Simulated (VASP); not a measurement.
# La2C (P-3m1) in VASP: a series of runs

La2C is run at these levels: PBEsol; tasks: single point, relaxation of cell and atoms.

All numbers are computed with VASP 6.6.1; they aren't measurements. Logs are shortened: lines on timing, memory, paths and dates and some standing lists are left out, and cuts for length are marked.

### 1 The cell of the first run

The structure is trigonal, space group P-3m1 (No. 164). The conventional cell has a = 3.661 Å, b = 3.661 Å, c = 6.786 Å, α = 90.00°, β = 90.00°, γ = 120.00°. La (site symmetry 3m) has 3 C at 2.56 Å within 3.4 Å. Within 3.4 Å of C (site symmetry -3m) lie 6 La at 2.56 Å.

### 2 Single point, PBEsol

The input, INCAR:

```
PREC     = Accurate       # precision mode
ENCUT    = 520            # plane-wave cutoff, eV
EDIFF    = 1E-6           # SCF threshold, eV
ISMEAR   = 0              # smearing method
SIGMA    = 0.1            # smearing width, eV
LREAL    = False          # projectors in reciprocal space
LASPH    = True           # aspherical terms in the spheres
NELM     = 80             # most SCF steps
ALGO     = Normal         # electronic algorithm
ISIF     = 2              # what is computed and relaxed
LWAVE    = False          # write WAVECAR
LCHARG   = True           # write CHGCAR
GGA      = PS             # functional
LELF     = True           # ELF
LVHAR    = True         
NBANDS   = 20             # bands
```

The input, KPOINTS:

```
regular mesh
0
Gamma
  15 15 6
```

The input, POSCAR:

```
La2C
1.0
    3.6611686526     -0.0000027229      0.0000000000
   -1.8305819682      3.1706664221      0.0000000000
    0.0000000000      0.0000000000      6.7859270861
La C
2 1
Direct
    0.6666666667      0.3333333333      0.7119560003
    0.3333333333      0.6666666667      0.2880439997
    0.0000000000      0.0000000000      0.5000000000
```

Potentials or basis: VASP PAW PBE potentials, release 64 (La, C).

Launch:

```
$ cat potpaw_PBE.64/La/POTCAR potpaw_PBE.64/C/POTCAR > POTCAR
$ mpirun -np 1 vasp_std > vasp.out
```

OUTCAR:

```text
PREC = Accurate
   ENCUT = 520
   EDIFF = 1E-6
   ISMEAR = 0
   LREAL = False
   LASPH = True
   NELM = 80
   ISIF = 2
   GGA = PS

 ion  position               nearest neighbor table
   1  0.667  0.333  0.712-   3 2.56   3 2.56   3 2.56   2 3.57   2 3.57   2 3.57
   2  0.333  0.667  0.288-   3 2.56   3 2.56   3 2.56   1 3.57   1 3.57   1 3.57
   3  0.000  0.000  0.500-   1 2.56   2 2.56   2 2.56   1 2.56   1 2.56   2 2.56

  LATTYP: Found a hexagonal cell.
 ALAT       =     3.6611686526
 C/A-ratio  =     1.8534866132

  Lattice vectors:

 A1 = (   3.6611686526,  -0.0000027229,   0.0000000000)
 A2 = (  -1.8305819682,   3.1706664221,   0.0000000000)
 A3 = (   0.0000000000,   0.0000000000,   6.7859270861)

Analysis of symmetry for initial positions (statically):
=====================================================================
 Subroutine PRICEL returns:
 Original cell was already a primitive cell.

 Routine SETGRP: Setting up the symmetry group for a
 hexagonal supercell.

 Subroutine GETGRP returns: Found 12 space group operations
 (whereof 12 operations were pure point group operations)
 out of a pool of 24 trial point group operations.

The static configuration has the point symmetry D_3d.

Analysis of symmetry for dynamics (positions and initial velocities):
=====================================================================
 Subroutine PRICEL returns:
 Original cell was already a primitive cell.

 Routine SETGRP: Setting up the symmetry group for a
 hexagonal supercell.

 Subroutine GETGRP returns: Found 12 space group operations
 (whereof 12 operations were pure point group operations)
 out of a pool of 24 trial point group operations.

The dynamic configuration has the point symmetry D_3d.

 Subroutine INISYM returns: Found 12 space group operations
 (whereof 12 operations are pure point group operations),
 and found     1 'primitive' translations

----------------------------------------------------------------------------------------

                                     Primitive cell

  volume of cell :      78.7733

  direct lattice vectors                    reciprocal lattice vectors
     3.661168653 -0.000002723  0.000000000     0.273136947  0.157695419  0.000000000
    -1.830581968  3.170666422  0.000000000     0.000000235  0.315391245  0.000000000
     0.000000000  0.000000000  6.785927086     0.000000000  0.000000000  0.147363800

  length of vectors
     3.661168653  3.661168653  6.785927086     0.315391245  0.315391245  0.147363800

  position of ions in fractional coordinates (direct lattice)
     0.666666667  0.333333333  0.711956000
     0.333333333  0.666666667  0.288044000
     0.000000000  0.000000000  0.500000000

  ion indices of the primitive-cell ions
   primitive index   ion index
                 1           1
                 2           2
                 3           3

----------------------------------------------------------------------------------------

 KPOINTS: regular mesh

Automatic generation of k-mesh.
 Grid dimensions read from file:
 generate k-points for:   15   15    6

 Generating k-lattice:

  Cartesian coordinates                     Fractional coordinates (reciprocal lattice)
     0.018209130  0.010513028  0.000000000     0.066666667  0.000000000  0.000000000
     0.000000016  0.021026083  0.000000000    -0.000000000  0.066666667  0.000000000
     0.000000000  0.000000000  0.024560633     0.000000000  0.000000000  0.166666667

  Length of vectors
     0.021026083  0.021026083  0.024560633

  Shift w.r.t. Gamma in fractional coordinates (k-lattice)
     0.000000000  0.000000000  0.000000000

 Subroutine IBZKPT returns following result:
 ===========================================

 Found    146 irreducible k-points:

 Following reciprocal coordinates:
            Coordinates               Weight
  0.000000  0.000000  0.000000      1.000000
  0.066667  0.000000  0.000000      6.000000
  0.133333  0.000000  0.000000      6.000000
  0.200000  0.000000  0.000000      6.000000
  0.266667  0.000000  0.000000      6.000000
  0.333333  0.000000  0.000000      6.000000
[... 16 lines left out ...]
  0.333333  0.200000  0.000000     12.000000
  0.400000  0.200000  0.000000      6.000000
 [... further k-points ...]
   k-points           NKPTS =    146   k-points in BZ     NKDIM =    146   number of bands    NBANDS=     20
   number of dos      NEDOS =    301   number of ions     NIONS =      3
   total plane-waves  NPLWV =  39200
   dimension x,y,z NGX =    28 NGY =   28 NGZ =   50
   dimension x,y,z NGXF=    56 NGYF=   56 NGZF=  100
   ions per type =               2   1
   NGX,Y,Z   is equivalent  to a cutoff of  12.71, 12.71, 12.25 a.u.
   NGXF,Y,Z  is equivalent  to a cutoff of  25.43, 25.43, 24.50 a.u.
 SYSTEM =  unknown system
   PREC   = accura    normal or accurate (medium, high low for compatibility)
   ISTART =      0    job   : 0-new  1-cont  2-samecut
   ICHARG =      2    charge: 1-file 2-atom 10-const
   ISPIN  =      1    spin polarized calculation?
   LNONCOLLINEAR =      F non collinear calculations
   LSORBIT =      F    spin-orbit coupling
   LASPH  =      T    aspherical Exc in radial PAW
   ENCUT  =  520.0 eV  38.22 Ry    6.18 a.u.   6.81  6.81 12.62*2*pi/ulx,y,z
   NELM   =     80;   NELMIN=  2; NELMDL= -5     # of ELM steps
   EDIFF  = 0.1E-05   stopping-criterion for ELM
   LREAL  =      F    real-space projection
   EDIFFG = 0.1E-04   stopping-criterion for IOM
   NSW    =      0    number of steps for IOM
   IBRION =     -1    ionic relax: 0-MD 1-quasi-New 2-CG
   NFREE  =      0    steps in history (QN), initial steepest desc. (CG)
   ISIF   =      2    stress and relaxation
   ISYM   =      2    0-nonsym 1-usesym 2-fastsym
   POTIM  = 0.5000    time-step for ionic-motion
   TEBEG  =    0.0;   TEEND  =   0.0 temperature during run
   PSTRESS=    0.0 pullay stress
   NELECT =      26.0000    total number of electrons
   NUPDOWN=      -1.0000    fix difference up-down
   EMIN   =  10.00;   EMAX   =-10.00  energy-range for DOS
   EFERMI =   0.00;   METHOD = LEGACY
   ISMEAR =     0;   SIGMA  =   0.10  broadening in eV -4-tet -1-fermi 0-gaus
   EFERMI_NEDOS =   21; number of points for ismear=-14 and -15
   IALGO  =     38    algorithm
   IMIX   =      4    mixing-type and parameters
     AMIX     =   0.40;   BMIX     =  1.00
     AMIX_MAG =   1.60;   BMIX_MAG =  1.00
  volume/ion in A,a.u.               =      26.26       177.20
  Fermi-wavevector in a.u.,A,eV,Ry     =   1.131374  2.137987 17.415553  1.280007
  Thomas-Fermi vector in A             =   2.268073
   LORBIT       =      0    0 simple, 1 ext, 2 COOP (PROOUT), +10 PAW based schemes
   GGA     = PS    functional components
   LHFCALC =     F    Hartree Fock is set to
   AEXX    =    0.0000 exact exchange contribution
   IVDW    =     0    specifies the selected vdW correction
   LEPSILON=     F    determine dielectric tensor
   LRPA    =     F    only Hartree local field effects (RPA)
 non-spin polarized calculation
 Gauss-broadening in eV      SIGMA  =   0.10
  energy-cutoff  :      520.00
  volume of cell :       78.77
 maximum number of plane-waves:      2148
   NGX = 13   NGY = 13   NGZ = 25

 number of electron      26.0000002 magnetization

 Free energy of the ion-electron system (eV)
  ---------------------------------------------------
  ext. energy  EPLUGINS =         0.00000000
  ---------------------------------------------------
  free energy    TOTEN  =       -20.73034137 eV

  energy without entropy =      -20.72136735  energy(sigma->0) =      -20.72585436

 E-fermi :   7.7346     XC(G=0):  -9.8634

 val. band max:        7.7225411116   @ k =   0.3333   0.2667   0.1667
 cond. band min:       7.7373081413   @ k =   0.2667   0.1333   0.3333
 fundamental gap:      0.0147670298
 Fermi energy:         7.7345687309

 k-point     1 :       0.0000    0.0000    0.0000
  band No.  band energies     occupation
      1     -24.5899      2.00000
      2     -24.3909      2.00000
      3      -9.2290      2.00000
      4      -7.6977      2.00000
      5      -7.6463      2.00000
      6      -7.6463      2.00000
[... 12 lines left out ...]
     19       9.7529      0.00000
     20      10.1515      0.00000

 k-point     2 :       0.0667    0.0000    0.0000
  band No.  band energies     occupation
      1     -24.5801      2.00000
      2     -24.3848      2.00000
      3      -9.2105      2.00000
      4      -7.7584      2.00000
      5      -7.6726      2.00000
      6      -7.6672      2.00000
[... 12 lines left out ...]
     19       9.9776      0.00000
     20      10.1980      0.00000

 k-point     3 :       0.1333    0.0000    0.0000
  band No.  band energies     occupation
      1     -24.5521      2.00000
      2     -24.3676      2.00000
      3      -9.1599      2.00000
      4      -7.9711      2.00000
      5      -7.7792      2.00000
      6      -7.7392      2.00000
[... 12 lines left out ...]
     19      10.1506      0.00000
     20      10.2016      0.00000

 k-point     4 :       0.2000    0.0000    0.0000
  band No.  band energies     occupation
      1     -24.5097      2.00000
      2     -24.3429      2.00000
      3      -9.0961      2.00000
      4      -8.2681      2.00000
      5      -8.0132      2.00000
      6      -7.8272      2.00000
[... 12 lines left out ...]
     19      10.1946      0.00000
     20      10.2802      0.00000

 k-point     5 :       0.2667    0.0000    0.0000
  band No.  band energies     occupation
      1     -24.4588      2.00000
      2     -24.3156      2.00000
      3      -9.0682      2.00000
      4      -8.5636      2.00000
      5      -8.2294      2.00000
      6      -7.9200      2.00000
[... 12 lines left out ...]
     19      10.2445      0.00000
     20      10.2808      0.00000

 k-point     6 :       0.3333    0.0000    0.0000
  band No.  band energies     occupation
      1     -24.4072      2.00000
      2     -24.2916      2.00000
      3      -9.1534      2.00000
      4      -8.7837      2.00000
      5      -8.3342      2.00000
      6      -8.0036      2.00000
[... 12 lines left out ...]
     19      10.1476      0.00000
     20      10.2728      0.00000

 k-point     7 :       0.4000    0.0000    0.0000
  band No.  band energies     occupation
      1     -24.3632      2.00000
      2     -24.2757      2.00000
      3      -9.3038      2.00000
      4      -8.9337      2.00000
      5      -8.3131      2.00000
      6      -8.0661      2.00000
[... 12 lines left out ...]
     19      10.1374      0.00000
     20      10.2793      0.00000
[... 277 lines left out ...]
 k-point    20 :       0.4000    0.1333    0.0000
  band No.  band energies     occupation
      1     -24.3234      2.00000
      2     -24.2669      2.00000
      3      -9.3294      2.00000
      4      -8.9527      2.00000
      5      -8.3066      2.00000
      6      -8.2349      2.00000
[... 12 lines left out ...]
     19      10.1367      0.00000
     20      10.2707      0.00000

 k-point    21 :       0.2000    0.2000    0.0000
  band No.  band energies     occupation
      1     -24.3945      2.00000
      2     -24.2860      2.00000
      3      -9.0979      2.00000
      4      -8.6954      2.00000
      5      -8.4268      2.00000
      6      -8.0197      2.00000
[... 12 lines left out ...]
     19      10.2075      0.00000
     20      10.3021      0.00000

 k-point    22 :       0.2667    0.2000    0.0000
  band No.  band energies     occupation
      1     -24.3523      2.00000
      2     -24.2717      2.00000
      3      -9.1673      2.00000
      4      -8.8084      2.00000
      5      -8.4416      2.00000
      6      -8.1399      2.00000
[... 12 lines left out ...]
     19      10.1384      0.00000
     20      10.2483      0.00000

 k-point    23 :       0.3333    0.2000    0.0000
  band No.  band energies     occupation
      1     -24.3196      2.00000
      2     -24.2659      2.00000
      3      -9.2302      2.00000
      4      -8.8675      2.00000
      5      -8.4691      2.00000
      6      -8.2377      2.00000
[... 12 lines left out ...]
     19      10.1293      0.00000
     20      10.2101      0.00000

 k-point    24 :       0.4000    0.2000    0.0000
  band No.  band energies     occupation
      1     -24.3058      2.00000
      2     -24.2659      2.00000
      3      -9.2551      2.00000
      4      -8.8829      2.00000
      5      -8.4905      2.00000
      6      -8.2692      2.00000
[... 12 lines left out ...]
     19      10.0642      0.00000
     20      10.2606      0.00000

 [... further k-points ...]

------------------------ aborting loop because EDIFF is reached ----------------------------------------

  FORCE on cell =-STRESS in cart. coord.  units (eV):
  Direction    XX          YY          ZZ          XY          YZ          ZX
  --------------------------------------------------------------------------------------
  -------------------------------------------------------------------------------------
  Total        0.0312260      0.0312260     -0.0057749     -0.0000000      0.0000000     -0.0000000
  in kB        0.6351085      0.6351085     -0.1174556     -0.0000000      0.0000000     -0.0000000
  external PRESSURE =       0.3842538 kB  Pullay stress =       0.0000000 kB

 VOLUME and BASIS-vectors are now :
 -----------------------------------------------------------------------------
  energy-cutoff  :      520.00
  volume of cell :       78.77
      direct lattice vectors                 reciprocal lattice vectors
     3.661168653 -0.000002723  0.000000000     0.273136947  0.157695419  0.000000000
    -1.830581968  3.170666422  0.000000000     0.000000235  0.315391245  0.000000000
     0.000000000  0.000000000  6.785927086     0.000000000  0.000000000  0.147363800

 POSITION                                       TOTAL-FORCE (eV/Angst)
 -----------------------------------------------------------------------------------
      1.83059      1.05689      4.83128         0.000000     -0.000000      0.004314
      0.00000      2.11378      1.95465        -0.000000      0.000000     -0.004314
      0.00000      0.00000      3.39296         0.000000     -0.000000      0.000000
 -----------------------------------------------------------------------------------
    total drift:                                0.000000     -0.000000     -0.000000

  FREE ENERGIE OF THE ION-ELECTRON SYSTEM (eV)
  ---------------------------------------------------
  free  energy   TOTEN  =       -20.7303413687 eV

  energy  without entropy=      -20.7213673542  energy(sigma->0) =      -20.72585436
```

Run time: 2.7 min. Hardware: 1 thread of Intel Xeon Platinum 8559C (Emerald Rapids), shared host; peak memory 0.38 GiB.

What came out:

```yaml
Free_energy: -20.7303 eV
Pressure: 0.0 GPa
Largest_force: 0.004 eV/Å
Band_gap_on_the_k_mesh: zero (bands 13 and 14 overlap by 0.80 eV)
```

Forces on the atoms (eV/Å):
```
La   0.000  0.000  0.004
La   0.000  0.000 -0.004
C    0.000  0.000  0.000
```

Stress tensor (GPa, compression positive):
```
 0.06  0.00  0.00
 0.00  0.06  0.00
 0.00  0.00 -0.01
```

Levels at points of the mesh, in eV from the Fermi level:
| k point | band 9 | band 10 | band 11 | band 12 | band 13 | band 14 | band 15 | band 16 | band 17 | band 18 |
| --- | --- | --- | --- | --- | --- | --- | --- | --- | --- | --- |
| (0.00, 0.00, 0.00) | -8.13 | -3.20 | -1.81 | -1.81 | -1.38 | 0.91 | 1.28 | 1.89 | 1.89 | 2.01 |
| (0.00, 0.00, 0.50) | -7.97 | -3.35 | -1.84 | -1.84 | -0.85 | 0.19 | 1.47 | 1.77 | 1.77 | 1.84 |

Caveat: the PAW data sets were made with another functional, which shifts forces and pressure a little; spin-orbit coupling is left out, which moves the levels of the heavy elements.

### 3 Relaxation of cell and atoms, PBEsol

The input, INCAR:

```
ALGO = Normal
EDIFF = 1E-6
EDIFFG = -0.005
ENCUT = 600
GGA = PS
IBRION = 2
ISIF = 3
ISMEAR = 0
LASPH = T
LCHARG = F
LREAL = F
LWAVE = F
NELM = 80
NSW = 100
PREC = Accurate
SIGMA = 0.1
```

The input, KPOINTS:

```
k-points
0
Gamma
  15 15 6
```

The input, POSCAR:

```
La2C
1.0
    3.6606785945     -0.0000027225      0.0000000000
   -1.8303369395      3.1702420192      0.0000000000
    0.0000000000      0.0000000000      6.7971248218
La C
2 1
Direct
    0.6666666667      0.3333333333      0.7113744449
    0.3333333333      0.6666666667      0.2886255551
    0.0000000000      0.0000000000      0.5000000000
```

Potentials or basis: VASP PAW PBE potentials, release 64 (La, C).

Launch:

```
$ cat potpaw_PBE.64/La/POTCAR potpaw_PBE.64/C/POTCAR > POTCAR
$ mpirun -np 1 vasp_std > vasp.out
```

It took 12 min on 1 thread of Intel Xeon Platinum 8559C (Emerald Rapids), shared host; peak memory 0.43 GiB.

It converged, with:

- Free energy: -20.7308 eV
- Relaxed volume: 26.25 Å³/atom
- Relaxed cell: a = 3.663 Å, b = 3.663 Å, c = 6.776 Å, α = 90.00°, β = 90.00°, γ = 120.00°
- Space group after relaxing (to 0.1 Å): P-3m1 (No. 164)
- Energy gained by relaxing: 0.1 meV/atom
- Ionic steps: 8
- Pressure after relaxing: 0.0 GPa
- Largest force after relaxing: 0.004 eV/Å
- Band gap on the k mesh: zero (bands 13 and 14 overlap by 0.79 eV)

Forces in eV/Å, atoms in the order of the input:
```
La   0.000  0.000  0.004
La   0.000  0.000 -0.004
C    0.000  0.000  0.000
```

The path:
| step | energy change (eV) | largest force (eV/Å) | pressure (GPa) | volume (Å³) |
| --- | --- | --- | --- | --- |
| 1 | 0.0000 | 0.0329 | 0.07 | 78.88 |
| 2 | -0.0001 | 0.0016 | -0.08 | 79.02 |
| 3 | -0.0001 | 0.0080 | -0.05 | 78.98 |
| 4 | -0.0001 | 0.0064 | -0.05 | 78.94 |
| 5 | -0.0002 | 0.0001 | -0.04 | 78.80 |
| 6 | -0.0002 | 0.0028 | -0.04 | 78.79 |
| 7 | -0.0002 | 0.0104 | 0.05 | 78.68 |
| 8 | -0.0002 | 0.0037 | 0.00 | 78.74 |

Final structure:
```yaml
crystal:
  lattice:
    - [3.66302, 0.00000, 0.00000]
    - [-1.83151, 3.17227, 0.00000]
    - [0.00000, 0.00000, 6.77636]
  atoms:
    - { symbol: La, position: [0.66667, 0.33333, 0.71214] }
    - { symbol: La, position: [0.33333, 0.66667, 0.28786] }
    - { symbol: C, position: [0.00000, 0.00000, 0.50000] }
```

Levels at points of the mesh, in eV from the Fermi level:
| k point | band 11 | band 12 | band 13 | band 14 | band 15 | band 16 |
| --- | --- | --- | --- | --- | --- | --- |
| (0.00, 0.00, 0.00) | -1.81 | -1.81 | -1.38 | 0.92 | 1.28 | 1.88 |
| (0.00, 0.00, 0.50) | -1.84 | -1.84 | -0.85 | 0.19 | 1.47 | 1.77 |

Caveat: the PAW data sets were made with another functional, which shifts forces and pressure a little; spin-orbit coupling is left out, which moves the levels of the heavy elements.
